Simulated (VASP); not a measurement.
Method: LDA (Ceperley-Alder, Perdew-Zunger), VASP's LDA PAW potentials (set 64) (plane waves; VASP 6.6.1).

VASP ran on this input.

**POSCAR**
```
Li2S
1
    0.0000000000     2.5500457768     2.5500457768
    2.5500457768     0.0000000000     2.5500457768
    2.5500457768     2.5500457768     0.0000000000
Li S
2 1
Direct
  0.2500000000   0.2500000000   0.2500000000
  0.7500000000   0.7500000000   0.7500000000
  0.0000000000   0.0000000000   0.0000000000
```

### KPOINTS
```
Automatic mesh
0
Gamma
8 8 8
0 0 0
```

**INCAR**
```
ISIF=3
NSW=40
NELM=100
SYSTEM=Li2S
LWAVE=F
IBRION=2
ISMEAR=0   # Gaussian
ENCUT=620   # plane-wave cut-off (eV)
PSTRESS=300
EDIFFG=-0.02   # ionic stop
LASPH=T   # aspherical one-centre terms
EDIFF=1E-6   # SCF stop (eV)
ALGO=Normal   # blocked Davidson
LCHARG=F
SIGMA=0.05   # width (eV)
PREC=Accurate
LREAL=F   # projection in real space or not
```

POTCAR, in this order: Li_sv S (LDA.64 set). Program: vasp_std.

The run wrote:

### OSZICAR
```
       N       E                     dE             d eps       ncg     rms          rms(c)
DAV:   1     0.420986709862E+02    0.42099E+02   -0.64220E+03   588   0.134E+03
DAV:   2    -0.706494576542E+01   -0.49164E+02   -0.46854E+02   726   0.227E+02
DAV:   3    -0.126967678567E+02   -0.56318E+01   -0.56120E+01   992   0.608E+01
DAV:   4    -0.128391952279E+02   -0.14243E+00   -0.14227E+00   858   0.119E+01
DAV:   5    -0.128414677908E+02   -0.22726E-02   -0.22723E-02   858   0.130E+00    0.496E+00
DAV:   6    -0.125388037195E+02    0.30266E+00   -0.55081E-01   638   0.360E+00    0.375E+00
DAV:   7    -0.125018532826E+02    0.36950E-01   -0.20429E-01   830   0.225E+00    0.214E+00
DAV:   8    -0.125017217871E+02    0.13150E-03   -0.25752E-02   688   0.121E+00    0.724E-01
DAV:   9    -0.125011787865E+02    0.54300E-03   -0.20445E-03   728   0.277E-01    0.177E-01
DAV:  10    -0.125012093146E+02   -0.30528E-04   -0.13589E-04   796   0.103E-01    0.413E-02
DAV:  11    -0.125012099857E+02   -0.67110E-06   -0.59083E-06   738   0.268E-02
   1 F= -.62913101E+01 E0= -.62913101E+01  d E =-.629131E+01
       N       E                     dE             d eps       ncg     rms          rms(c)
DAV:   1    -0.122510611040E+02    0.25015E+00   -0.67059E+00   620   0.239E+01    0.533E+00
DAV:   2    -0.120367811909E+02    0.21428E+00   -0.90876E-01   734   0.791E+00    0.223E+00
DAV:   3    -0.119803047605E+02    0.56476E-01   -0.15745E-01   620   0.260E+00    0.145E+00
DAV:   4    -0.119774008275E+02    0.29039E-02   -0.10953E-02   880   0.742E-01    0.677E-01
DAV:   5    -0.119762098692E+02    0.11910E-02   -0.39365E-03   830   0.455E-01    0.225E-01
DAV:   6    -0.119761614040E+02    0.48465E-04   -0.55015E-04   742   0.222E-01    0.487E-02
DAV:   7    -0.119761633575E+02   -0.19534E-05   -0.19932E-05   806   0.388E-02    0.338E-03
DAV:   8    -0.119761633571E+02    0.39529E-09   -0.64657E-07   408   0.974E-03
   2 F= -.63613280E+01 E0= -.63613280E+01  d E =-.700179E-01
       N       E                     dE             d eps       ncg     rms          rms(c)
DAV:   1    -0.121413904117E+02   -0.16523E+00   -0.37652E-01   596   0.541E+00    0.115E+00
DAV:   2    -0.121295798489E+02    0.11811E-01   -0.64211E-02   818   0.187E+00    0.552E-01
DAV:   3    -0.121262102325E+02    0.33696E-02   -0.79883E-03   614   0.604E-01    0.291E-01
DAV:   4    -0.121260024879E+02    0.20774E-03   -0.67573E-04   926   0.173E-01    0.158E-01
DAV:   5    -0.121259483790E+02    0.54109E-04   -0.16707E-04  1000   0.947E-02    0.453E-02
DAV:   6    -0.121259462614E+02    0.21176E-05   -0.19671E-05   724   0.463E-02    0.788E-03
DAV:   7    -0.121259464013E+02   -0.13988E-06   -0.15057E-06   520   0.117E-02
   3 F= -.63701335E+01 E0= -.63701335E+01  d E =-.788234E-01
```

OUTCAR:
```
------------------------ aborting loop because EDIFF is reached ----------------------------------------
  FORCE on cell =-STRESS in cart. coord.  units (eV):
  Direction    XX          YY          ZZ          XY          YZ          ZX
  --------------------------------------------------------------------------------------
  Total        5.7571540      5.7571540      5.7571540      0.0000000      0.0000000     -0.0000000
  in kB      300.0699038    300.0699038    300.0699038      0.0000000      0.0000000     -0.0000000
  external PRESSURE =       0.0699038 kB  Pullay stress =     300.0000000 kB
  volume of cell :       30.74
      direct lattice vectors                 reciprocal lattice vectors
     0.000000000  2.486310318  2.486310318    -0.201101205  0.201101205  0.201101205
     2.486310318  0.000000000  2.486310318     0.201101205 -0.201101205  0.201101205
     2.486310318  2.486310318 -0.000000000     0.201101205  0.201101205 -0.201101205
 POSITION                                       TOTAL-FORCE (eV/Angst)
 -----------------------------------------------------------------------------------
      1.24316      1.24316      1.24316        -0.000000     -0.000000     -0.000000
      3.72947      3.72947      3.72947         0.000000      0.000000      0.000000
      0.00000      0.00000      0.00000         0.000000      0.000000      0.000000
 -----------------------------------------------------------------------------------
    total drift:                                0.000000     -0.000000      0.000000
  FREE ENERGIE OF THE ION-ELECTRON SYSTEM (eV)
  ---------------------------------------------------
  free  energy   TOTEN  =       -12.1259464013 eV

  energy  without entropy=      -12.1259464013  energy(sigma->0) =      -12.12594640
  enthalpy is  TOTEN    =        -6.3701335495 eV   P V=        5.7558128518

 reached required accuracy - stopping structural energy minimisation
```
(Selected blocks of OUTCAR.)

**CONTCAR**
```
Li2S
   1.00000000000000
     0.0000000000000000    2.4863103175898567    2.4863103175898567
     2.4863103175898567    0.0000000000000000    2.4863103175898567
     2.4863103175898567    2.4863103175898567   -0.0000000000000000
  Li              S
     2     1
Direct
     0.2500000000000000    0.2500000000000000    0.2500000000000000
     0.7500000000000000    0.7500000000000000    0.7500000000000000
     0.0000000000000000    0.0000000000000000    0.0000000000000000
```

Energy and stress use the plane-wave basis of the starting cell.

The compound is Li2S in the antifluorite structure. This run relaxes it under an external pressure of 30 GPa. Symmetry was kept, so distortions that lower it aren't found.
